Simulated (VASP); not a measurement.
# Germanene and its bilayer, part 2 of 5

What are the lattice, gap and band positions of germanene, and what does a second sheet change?

VASP 6.6.1, plane waves and PAW; the level of theory is named at each step.

So far. Step 2 (Relaxing the monolayer): The run ended after 6 ionic steps, 0.002 eV below its first step, once forces and stress met EDIFFG = -0.015. Step 3 (A second relaxation): The start already met the threshold, so nothing moved.

## Step 4: Vacuum level and density of states

Level of this step: PBE with D3(BJ); plane waves and PAW (Ge) (VASP).

A static run writes the electrostatic potential without exchange and correlation (LVHAR), which is flat in the vacuum and gives the level to count from. The dipole correction cancels the field that unlike faces would set up across the vacuum.

INCAR reads:

```
SYSTEM = Ge
PREC = Normal
ENCUT = 350
EDIFF = 1E-06
NELM = 120
ISMEAR = 0
SIGMA = 0.03
LREAL = .FALSE.
ALGO = Fast
GGA = PE
IVDW = 12
NBANDS = 10
LORBIT = 11
LWAVE = .FALSE.
LCHARG = .TRUE.
IDIPOL = 3
LDIPOL = .TRUE.
DIPOL = 0.5 0.5 0.5
LVHAR = .TRUE.
LVACPOTAV = .TRUE.
NEDOS = 1500
LELF = .TRUE.
```

POSCAR reads:

```
Ge
1.0
    4.0367434961      0.0000000000      0.0000000000
   -2.0183717481      3.4959224162      0.0000000000
    0.0000000000      0.0000000000     22.0000000000
Ge
2
Direct
    0.3333333333      0.6666666667      0.4841343359
    0.6666666667      0.3333333333      0.5158656641
```

KPOINTS reads:

```
Automatic mesh
0
Gamma
9 9 1
0 0 0
```

KPOINTS_OPT reads:

```
Line mode
14
Line-mode
Reciprocal
  0.00000000   0.00000000   0.00000000 GAMMA
  0.50000000   0.00000000   0.00000000 M

  0.50000000   0.00000000   0.00000000 M
  0.33333333   0.33333333   0.00000000 K

  0.33333333   0.33333333   0.00000000 K
  0.00000000   0.00000000   0.00000000 GAMMA
```

PAW data sets: Ge (PBE family, release 64).

Run with:

```bash
$ mpirun -np 4 vasp_std
```

What it wrote:

```text
[banner, memory and clock lines left out]
running    4 mpi-ranks, on    1 nodes
 distrk:  each k-point on    4 cores,    1 groups
 distr:  one band on    1 cores,    4 groups

 POSCAR found type information on POSCAR Ge
 POSCAR found :  1 types and       2 ions
 LDA part: xc-table for (Slater+PW92), standard interpolation
|                                                                             |
|           W    W    AA    RRRRR   N    N  II  N    N   GGGG   !!!           |
|           W    W   A  A   R    R  NN   N  II  NN   N  G    G  !!!           |
|           W    W  A    A  R    R  N N  N  II  N N  N  G       !!!           |
|           W WW W  AAAAAA  RRRRR   N  N N  II  N  N N  G  GGG   !            |
|           WW  WW  A    A  R   R   N   NN  II  N   NN  G    G                |
|           W    W  A    A  R    R  N    N  II  N    N   GGGG   !!!           |
|                                                                             |
|     The number of bands has been changed from the values supplied in        |
|     The orbitals not found in the WAVECAR file will be initialized with     |
|     random numbers, which is usually adequate. For correlated               |
|     calculations, however, you should redo the groundstate calculation.     |
|     I found NBANDS = 10. Now, NBANDS = 12.                                  |
|                                                                             |

 POSCAR, INCAR and KPOINTS ok, starting setup
 FFT: planning ... GRIDC
 FFT: planning ... GRID_SOFT
 FFT: planning ... GRID
 WAVECAR not read
 entering main loop
       N       E                     dE             d eps       ncg     rms          rms(c)
DAV:   1     0.330962484966E+02    0.33096E+02   -0.16540E+03   288   0.290E+02
DAV:   2    -0.464362284558E+01   -0.37740E+02   -0.34874E+02   412   0.645E+01
DAV:   3    -0.810674853721E+01   -0.34631E+01   -0.34508E+01   356   0.236E+01
DAV:   4    -0.817903163113E+01   -0.72283E-01   -0.72225E-01   440   0.394E+00
DAV:   5    -0.817972974023E+01   -0.69811E-03   -0.69811E-03   368   0.271E-01    0.272E+00
RMM:   6    -0.808093836818E+01    0.98791E-01   -0.39623E-02   344   0.791E-01    0.164E+00
RMM:   7    -0.801672744482E+01    0.64211E-01   -0.11454E-01   404   0.141E+00    0.162E-01
RMM:   8    -0.801317416589E+01    0.35533E-02   -0.55794E-03   390   0.439E-01    0.505E-02
RMM:   9    -0.801299054556E+01    0.18362E-03   -0.12264E-03   402   0.191E-01    0.366E-02
RMM:  10    -0.801346863195E+01   -0.47809E-03   -0.99946E-04   390   0.128E-01    0.254E-02
RMM:  11    -0.801384870814E+01   -0.38008E-03   -0.19083E-04   402   0.658E-02    0.146E-02
RMM:  12    -0.801465065439E+01   -0.80195E-03   -0.87578E-05   421   0.361E-02    0.734E-03
RMM:  13    -0.801485411919E+01   -0.20346E-03   -0.11505E-05   421   0.151E-02    0.436E-03
RMM:  14    -0.801515424083E+01   -0.30012E-03   -0.18595E-05   409   0.138E-02    0.148E-03
RMM:  15    -0.801518763244E+01   -0.33392E-04   -0.20872E-06   369   0.486E-03    0.831E-04
RMM:  16    -0.801522881086E+01   -0.41178E-04   -0.28553E-06   384   0.427E-03    0.386E-04
RMM:  17    -0.801522988470E+01   -0.10738E-05   -0.17925E-07   334   0.130E-03    0.231E-04
RMM:  18    -0.801523372576E+01   -0.38411E-05   -0.18504E-07   335   0.132E-03    0.945E-05
RMM:  19    -0.801523403530E+01   -0.30953E-06   -0.86483E-09   301   0.748E-04
|                                                                             |
|           W    W    AA    RRRRR   N    N  II  N    N   GGGG   !!!           |
|           W    W   A  A   R    R  NN   N  II  NN   N  G    G  !!!           |
|           W    W  A    A  R    R  N N  N  II  N N  N  G       !!!           |
|           W WW W  AAAAAA  RRRRR   N  N N  II  N  N N  G  GGG   !            |
|           WW  WW  A    A  R   R   N   NN  II  N   NN  G    G                |
|           W    W  A    A  R    R  N    N  II  N    N   GGGG   !!!           |
|                                                                             |
|     Did not find any points to average over, which means that no vacuum     |
|     field-free region was found. Please increase the size of  your cell     |
|     in the dimension of the dipole correction to obtain accurate            |
|     workfunction values.                                                    |
|                                                                             |

   1 F= -.83215273E+01 E0= -.83211094E+01  d E =-.835836E-03
 Start KPOINTS_OPT (optional k-point list driver)
k-point batch [1-12\42]
       N       E                     dE             ncg
DAV:   1    -0.335650292478E+03   -0.11645E+04      288
DAV:   2    -0.708620778242E+03   -0.37297E+03      404
DAV:   3    -0.751520614750E+03   -0.42900E+02      360
DAV:   4    -0.752227353275E+03   -0.70674E+00      392
DAV:   5    -0.752237485277E+03   -0.10132E-01      328
DAV:   6    -0.752237788258E+03   -0.30298E-03      380
DAV:   7    -0.752237796409E+03   -0.81516E-05      360
DAV:   8    -0.752237796438E+03   -0.28684E-07      272
[...]
k-point batch [37-42\42]
       N       E                     dE             ncg
DAV:   1     0.741752660220E+03   -0.29934E+03      144
DAV:   2     0.578674150570E+03   -0.16308E+03      228
DAV:   3     0.558762348551E+03   -0.19912E+02      180
DAV:   4     0.558475674513E+03   -0.28667E+00      200
DAV:   5     0.558473373208E+03   -0.23013E-02      172
DAV:   6     0.558473356474E+03   -0.16734E-04      164
DAV:   7     0.558473356204E+03   -0.26971E-06      188
```

Elapsed: 10 s, on 4 MPI ranks of Intel Xeon Platinum 8259CL at 2.50GHz (Skylake/Cascade Lake), shared host; peak memory 0.57 GiB; 39 s of CPU time.

Parts of OUTCAR (step 4):

```text
The static configuration has the point symmetry D_3d.

 Found     12 irreducible k-points:

   k-points           NKPTS =     12   k-points in BZ     NKDIM =     12   number of bands    NBANDS=     12

   NELECT =       8.0000    total number of electrons

 E-fermi :  -3.3152

 k-point     1 :       0.0000    0.0000    0.0000
  band No.  band energies     occupation
      1     -14.5499      2.00000
      2      -6.8400      2.00000
      3      -3.7227      2.00000
      4      -3.7227      2.00000
      5      -2.7556      0.00000
      6      -1.0307      0.00000
      7       0.5721      0.00000
      8       0.5721      0.00000
      9       0.9395      0.00000
    ...

 k-point     2 :       0.1111    0.0000    0.0000
  band No.  band energies     occupation
      1     -14.4151      2.00000
      2      -6.9630      2.00000
      3      -4.9247      2.00000
      4      -3.9911      2.00000
      5      -1.5814      0.00000
      6      -0.9737      0.00000
      7       0.4797      0.00000
      8       1.0664      0.00000
      9       1.0887      0.00000
    ...

 Edisp (eV)   -0.30629

  Total      -0.00631    -0.00631    -0.00686     0.00000     0.00000    -0.00000
  in kB      -0.03254    -0.03254    -0.03541     0.00000     0.00000    -0.00000
  external pressure =       -0.03 kB  Pullay stress =        0.00 kB

 POSITION                                       TOTAL-FORCE (eV/Angst)
 -----------------------------------------------------------------------------------
     -0.00000      2.33061     10.65096        -0.000000      0.000000      0.002212
      2.01837      1.16531     11.34904         0.000000     -0.000000     -0.002212
 -----------------------------------------------------------------------------------
    total drift:                                0.000000      0.000000      0.000000

  FREE ENERGIE OF THE ION-ELECTRON SYSTEM (eV)
  ---------------------------------------------------
  free  energy   TOTEN  =        -8.3215272729 eV

  energy  without entropy=       -8.3206914365  energy(sigma->0) =       -8.32110935

 vacuum level on the upper side and lower side of the slab         1.153         1.153

[... 10 parts as in an earlier step ...]

[... 4 further parts left out ...]
```

This step gave:

```
vacuum levels                              : 1.153, 1.153 eV
work functions of the upper and lower face : 4.468, 4.468 eV
```

Electronic bands along the path, in eV, zero at the Fermi level; # counts the bands kept:

| point | #1 | #2 | #3 | #4 | #5 | #6 | #7 | #8 |
| --- | --- | --- | --- | --- | --- | --- | --- | --- |
| Γ | -11.23 | -3.52 | -0.41 | -0.41 | 0.56 | 2.28 | 3.89 | 3.89 |
| 0.54 of the way | -10.46 | -5.14 | -2.05 | -1.42 | 1.69 | 2.33 | 4.47 | 5.10 |
| M | -9.20 | -7.36 | -1.95 | -1.16 | 0.68 | 1.67 | 5.42 | 6.33 |
| 0.46 of the way | -8.99 | -7.48 | -2.94 | -0.76 | 0.60 | 3.16 | 5.04 | 6.11 |
| K | -8.20 | -8.20 | -3.69 | 0.00 | 0.00 | 4.39 | 6.26 | 6.26 |
| 0.54 of the way | -10.47 | -5.04 | -1.99 | -1.86 | 2.17 | 3.21 | 3.76 | 5.03 |
| Γ | -11.23 | -3.52 | -0.41 | -0.41 | 0.56 | 2.28 | 3.89 | 3.89 |

The electronic bands as a text plot (rows in eV, shown from -8.0 to 4.5 only):

```
    4.2 |************               *  *****    *****      ******
    3.7 |******                    *              ***************
    3.2 |                                            **
    2.7 |                        **                    ****
    2.1 |*****************      *                  **************
    1.6 |    **   ****    ******                  *         **
    1.1 | ***         *****                   ****            **
    0.6 |*                 ************     **                  *
    0.1 |                              *****
   -0.5 |******                    *****  ****              *****
   -1.0 |  **  ***         ********           **         ***  **
   -1.5 |    **   *********                     ***    **   **
   -2.0 |      *******  ********                   *********
   -2.5 |                       ***               *
   -3.1 |                          **         ****
   -3.6 |******                      *********             ******
   -4.1 |      ***                                       **
   -4.6 |         *                                    **
   -5.1 |          **                                **
   -5.7 |            *                             **
   -6.2 |             **                          *
   -6.7 |               **                      **
   -7.2 |                 *********           **
   -7.7 |                          *****  ****
         Γ                   M           K                      Γ
```

Zero at the Fermi level. The planar average of the electrostatic potential by height:

| height (Å) | planar average of the electrostatic potential (eV) |
| --- | --- |
| 0.0 | 4.47 |
| 0.5 | 4.47 |
| 1.0 | 4.47 |
| 1.5 | 4.47 |
| 2.0 | 4.47 |
| 2.5 | 4.47 |
| 3.0 | 4.47 |
| 3.5 | 4.47 |
| 4.0 | 4.47 |
| 4.5 | 4.47 |
| 5.0 | 4.47 |
| 5.5 | 4.47 |
| 6.0 | 4.47 |
| 6.5 | 4.47 |
| 7.0 | 4.47 |
| 7.5 | 4.46 |
| 8.0 | 4.44 |
| 8.5 | 4.36 |
| 9.0 | 4.05 |
| 9.5 | 2.94 |
| 10.0 | -1.45 |
| 10.5 | -5.80 |
| 11.0 | -9.81 |
| 11.5 | -5.80 |
| 12.0 | -1.45 |
| 12.5 | 2.94 |
| 13.0 | 4.05 |
| 13.5 | 4.36 |
| 14.0 | 4.44 |
| 14.5 | 4.46 |
| 15.0 | 4.47 |
| 15.5 | 4.47 |
| 16.0 | 4.47 |
| 16.5 | 4.47 |
| 17.0 | 4.47 |
| 17.5 | 4.47 |
| 18.0 | 4.47 |
| 18.5 | 4.47 |
| 19.0 | 4.47 |
| 19.5 | 4.47 |
| 20.0 | 4.47 |
| 20.5 | 4.47 |
| 21.0 | 4.47 |
| 21.5 | 4.47 |

Valence density in the ca plane at fractional y = 0.333, with atoms of Ge within 0.2 Å of it. It is the smooth field of the valence electrons, not physical close to the nuclei.

Values in e/Å³, 6 rows by 16 columns, each cell a mean:
```
0.00 0.00 0.00 0.00 0.00 0.00 0.00 0.00 0.01 0.06 0.27 0.32 0.09 0.01 0.00 0.00
0.00 0.00 0.00 0.00 0.00 0.00 0.00 0.00 0.01 0.05 0.25 0.19 0.16 0.01 0.00 0.00
0.00 0.00 0.00 0.00 0.00 0.00 0.00 0.00 0.01 0.05 0.27 0.27 0.14 0.01 0.00 0.00
0.00 0.00 0.00 0.00 0.00 0.00 0.00 0.00 0.01 0.06 0.25 0.27 0.06 0.01 0.00 0.00
0.00 0.00 0.00 0.00 0.00 0.00 0.00 0.00 0.01 0.07 0.19 0.12 0.03 0.00 0.00 0.00
0.00 0.00 0.00 0.00 0.00 0.00 0.00 0.00 0.01 0.07 0.20 0.15 0.03 0.00 0.00 0.00
```
Columns run along c (16.0 Å, from fractional 0.02 to 0.74 of the cell), rows up along a (4.0 Å). Atoms in or near the plane, at fractional coordinates: Ge at (0.52, 0.67).

ELF in the ca plane at fractional y = 0.333, with atoms of Ge within 0.2 Å of it. It is the smooth field of the valence electrons, not physical close to the nuclei.

Values, 6 rows by 16 columns, each cell a mean:
```
0.01 0.00 0.00 0.00 0.00 0.00 0.00 0.01 0.07 0.35 0.70 0.80 0.61 0.15 0.01 0.00
0.00 0.00 0.00 0.00 0.00 0.00 0.00 0.01 0.06 0.28 0.60 0.75 0.79 0.27 0.02 0.00
0.00 0.00 0.00 0.00 0.00 0.00 0.00 0.01 0.06 0.29 0.65 0.79 0.76 0.25 0.02 0.00
0.00 0.00 0.00 0.00 0.00 0.00 0.00 0.01 0.09 0.40 0.69 0.74 0.48 0.09 0.00 0.00
0.00 0.00 0.00 0.00 0.00 0.00 0.00 0.01 0.14 0.52 0.61 0.37 0.12 0.02 0.00 0.00
0.00 0.00 0.00 0.00 0.00 0.00 0.00 0.01 0.13 0.49 0.63 0.48 0.20 0.03 0.00 0.00
```
Columns run along c (16.0 Å, from fractional 0.02 to 0.74 of the cell), rows up along a (4.0 Å). Atoms in or near the plane, at fractional coordinates: Ge at (0.52, 0.67).

The vacuum level lies 4.47 eV above the Fermi level at the upper face; both faces agree, as the slab has next to no dipole.

The program found no field-free point at its default tolerance, but its printed level agrees with the flat part of the planar average.

## Step 5: The slab in a field, field -0.1

A field across the slab, with the atoms held, gives the electronic response: the dipole changes linearly with the field, and the energy has a linear term from the slab's own dipole and a quadratic one from its polarisability.

INCAR reads:

```
SYSTEM = Ge
PREC = Normal
ENCUT = 350
EDIFF = 1E-06
NELM = 120
ISMEAR = 0
SIGMA = 0.03
LREAL = .FALSE.
ALGO = Fast
GGA = PE
IVDW = 12
NBANDS = 10
LORBIT = 11
LWAVE = .FALSE.
LCHARG = .FALSE.
KPAR = 4
IDIPOL = 3
LDIPOL = .TRUE.
DIPOL = 0.5 0.5 0.5
EFIELD = -0.1
```

POSCAR is that of step 4.

KPOINTS is that of step 4.

Run with:

```bash
$ mpirun -np 4 vasp_std
```

What it wrote:

```text
[... set-up lines as in an earlier step ...]
 entering main loop
       N       E                     dE             d eps       ncg     rms          rms(c)
DAV:   1     0.380741318108E+02    0.38074E+02   -0.17954E+03   240   0.362E+02
DAV:   2    -0.458457575576E+01   -0.42659E+02   -0.39198E+02   366   0.689E+01
DAV:   3    -0.812629631344E+01   -0.35417E+01   -0.35344E+01   310   0.276E+01
DAV:   4    -0.818623649099E+01   -0.59940E-01   -0.59934E-01   392   0.408E+00
DAV:   5    -0.818633063316E+01   -0.94142E-04   -0.94081E-04   328   0.169E-01    0.273E+00
RMM:   6    -0.808275678504E+01    0.10357E+00   -0.48820E-02   282   0.100E+00    0.165E+00
RMM:   7    -0.801931920825E+01    0.63438E-01   -0.11433E-01   310   0.163E+00    0.204E-01
RMM:   8    -0.801783417019E+01    0.14850E-02   -0.83529E-03   330   0.586E-01    0.134E-01
RMM:   9    -0.801440894549E+01    0.34252E-02   -0.21736E-03   322   0.276E-01    0.537E-02
RMM:  10    -0.801449621346E+01   -0.87268E-04   -0.50973E-04   340   0.124E-01    0.404E-02
RMM:  11    -0.801507427086E+01   -0.57806E-03   -0.94643E-04   322   0.122E-01    0.258E-02
RMM:  12    -0.801531103204E+01   -0.23676E-03   -0.17326E-04   329   0.609E-02    0.173E-02
RMM:  13    -0.801608010342E+01   -0.76907E-03   -0.10051E-04   344   0.479E-02    0.892E-03
RMM:  14    -0.801617031787E+01   -0.90214E-04   -0.12919E-05   340   0.169E-02    0.509E-03
RMM:  15    -0.801646467662E+01   -0.29436E-03   -0.19742E-05   348   0.174E-02    0.327E-03
RMM:  16    -0.801651420031E+01   -0.49524E-04   -0.34249E-06   302   0.667E-03    0.198E-03
RMM:  17    -0.801657208708E+01   -0.57887E-04   -0.45567E-06   314   0.644E-03    0.774E-04
RMM:  18    -0.801657806932E+01   -0.59822E-05   -0.67038E-07   280   0.234E-03    0.406E-04
RMM:  19    -0.801658363336E+01   -0.55640E-05   -0.38816E-07   262   0.192E-03    0.139E-04
RMM:  20    -0.801658413664E+01   -0.50328E-06   -0.55756E-08   237   0.117E-03
   1 F= -.83228774E+01 E0= -.83224653E+01  d E =-.824056E-03
```

It took 6.4 s on 4 MPI ranks; peak memory 0.72 GiB; 23 s of CPU time.

From OUTCAR (step 5):

```text
   NELECT =       8.0000    total number of electrons

 dipolmoment           0.000000      0.000000     -0.026983 electrons x Angstroem

 E-fermi :  -3.3160

 k-point     1 :       0.0000    0.0000    0.0000
  band No.  band energies     occupation
      1     -14.5506      2.00000
      2      -6.8407      2.00000
      3      -3.7234      2.00000
      4      -3.7234      2.00000
      5      -2.7565      0.00000
      6      -1.0363      0.00000
      7       0.5714      0.00000
      8       0.5714      0.00000
      9       0.6844      0.00000
    ...

 Edisp (eV)   -0.30629

  Total      -0.00531    -0.00531    -0.00916     0.00000     0.00000     0.00000
  in kB      -0.02739    -0.02739    -0.04728     0.00000     0.00000     0.00000
  external pressure =       -0.03 kB  Pullay stress =        0.00 kB

 POSITION                                       TOTAL-FORCE (eV/Angst)
 -----------------------------------------------------------------------------------
     -0.00000      2.33061     10.65096        -0.000000      0.000000      0.001838
      2.01837      1.16531     11.34904         0.000000      0.000000     -0.001838
 -----------------------------------------------------------------------------------
    total drift:                               -0.000000      0.000000      0.000103

  FREE ENERGIE OF THE ION-ELECTRON SYSTEM (eV)
  ---------------------------------------------------
  free  energy   TOTEN  =        -8.3228773743 eV

  energy  without entropy=       -8.3220533187  energy(sigma->0) =       -8.32246535

 vacuum level on the upper side and lower side of the slab         1.992         0.260

[... 8 parts as in an earlier step ...]

[... 9 further parts left out ...]
```

This step gave:

```yaml
electronic_cycles: 20
free_energy_toten: -8.323 eV
energy_at_zero_smearing: -8.322 eV
fermi_energy: -3.316 eV
dipole_moment: 0, 0, -0.02698 e·Å
```

VASP counts the dipole in electrons times Å, so a positive number points the physical dipole along −c. A positive EFIELD is likewise a physical field along −c.

Energy at zero smearing: -8.32247 eV.

## Step 6: The slab in a field, field 0.1

Edit INCAR of step 5 so:

```diff
@@ -19,2 +19,2 @@
 DIPOL = 0.5 0.5 0.5
-EFIELD = -0.1
+EFIELD = 0.1
```

POSCAR is that of step 5.

KPOINTS is that of step 5.

Run with:

```bash
$ mpirun -np 4 vasp_std
```

What it wrote:

```text
[... set-up lines as in an earlier step ...]
 entering main loop
       N       E                     dE             d eps       ncg     rms          rms(c)
DAV:   1     0.382155010405E+02    0.38216E+02   -0.17938E+03   240   0.362E+02
DAV:   2    -0.413488512493E+01   -0.42350E+02   -0.38918E+02   354   0.679E+01
DAV:   3    -0.811791050194E+01   -0.39830E+01   -0.39757E+01   300   0.291E+01
DAV:   4    -0.818619825897E+01   -0.68288E-01   -0.68273E-01   412   0.452E+00
[...]
RMM:  18    -0.801657777663E+01   -0.55157E-05   -0.59730E-07   279   0.229E-03    0.442E-04
RMM:  19    -0.801658361708E+01   -0.58404E-05   -0.37376E-07   265   0.194E-03    0.132E-04
RMM:  20    -0.801658409395E+01   -0.47687E-06   -0.51904E-08   241   0.117E-03
   1 F= -.83228773E+01 E0= -.83224653E+01  d E =-.824056E-03
```

Run time: 6.4 s. Hardware: 4 MPI ranks; peak memory 0.73 GiB; 24 s of CPU time.

OUTCAR, selected parts (step 6):

```text
 Edisp (eV)   -0.30629

  Total      -0.00530    -0.00530    -0.00915     0.00000     0.00000    -0.00000
  in kB      -0.02737    -0.02737    -0.04721     0.00000     0.00000    -0.00000
  external pressure =       -0.03 kB  Pullay stress =        0.00 kB

 POSITION                                       TOTAL-FORCE (eV/Angst)
 -----------------------------------------------------------------------------------
     -0.00000      2.33061     10.65096         0.000000     -0.000000      0.001832
      2.01837      1.16531     11.34904        -0.000000      0.000000     -0.001832
 -----------------------------------------------------------------------------------
    total drift:                                0.000000     -0.000000     -0.000102

  FREE ENERGIE OF THE ION-ELECTRON SYSTEM (eV)
  ---------------------------------------------------
  free  energy   TOTEN  =        -8.3228773316 eV

  energy  without entropy=       -8.3220532760  energy(sigma->0) =       -8.32246530

[... 2 parts as in an earlier step ...]

[... 1 further part left out ...]
[key lines of the parts left out:]
E-fermi :  -3.3160
```

Numbers from this step:

```yaml
dipole_moment: 0, 0, 0.02698 e·Å
```

Energy at zero smearing: -8.32247 eV.

[end of part 2 of 5]

[Lines on the potential files, build, host, timing and source positions are cut from VASP's logs without a mark.]

[Logs are printed without paths, hosts, clocks, repeated set-up lines and the standing remarks that a program may print on its own settings, such as how far it seeks lower states.]

[Hosts, paths, dates, database ids (printed as entryN), source tags and the programs' standing remarks are cut or masked in the printed files.]

[Runs that stopped without an error message from VASP are left out.]

[In band tables of VASP the shares of atoms and orbitals are scaled to a sum of 1 inside the atoms' spheres.]
